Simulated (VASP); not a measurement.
## AgF (zincblende): one r²SCAN single-point calculation in two programs

```
CELL_PARAMETERS angstrom
0.00000 2.67418 2.67418
2.67418 0.00000 2.67418
2.67418 2.67418 0.00000
ATOMIC_POSITIONS crystal
Ag 0.00000 0.00000 0.00000
F 0.25000 0.25000 0.25000
```

Each program uses its own PAW datasets. VASP's cell holds 18 valence electrons and the unnamed code's 26. The unnamed code's stress includes a Pulay correction; VASP's doesn't.

Cutoffs: 520 eV in VASP, 500 eV in the unnamed code. k meshes: 8×8×8 and 8×8×8.

|  | VASP | unnamed code |
| --- | --- | --- |
| gap between bands v and c | 0.34 eV | 0.41 eV |
| least direct gap | 0.34 eV | 0.41 eV |
| pressure | 0.0 GPa | 0.0 GPa |

Band v is the last that the valence electrons fill when counted band by band, and c is the next. Levels in eV from the top of v, the unnamed code:

```tsv
point	v−1	v	c	c+1
Γ	0.00	0.00	0.41	13.84
X	-0.71	-0.71	6.13	7.05
W	-1.07	-0.45	7.21	7.36
K	-0.78	-0.55	6.76	7.21
L	-0.36	-0.36	5.01	5.87
```

VASP:

| point | v−1 | v | c | c+1 |
| --- | --- | --- | --- | --- |
| Γ | 0.00 | 0.00 | 0.34 | 13.75 |
| X | -0.71 | -0.71 | 6.06 | 6.98 |
| W | -1.06 | -0.45 | 7.14 | 7.30 |
| K | -0.78 | -0.54 | 6.69 | 7.14 |
| L | -0.36 | -0.36 | 4.94 | 5.81 |

The r2SCAN single point behind this (2 atoms in its input) took 36 s of wall time on one MPI rank of Intel Xeon 6975P-C. Launch command: `mpirun -np 1 vasp_std`. The host was shared, so the time is rough.
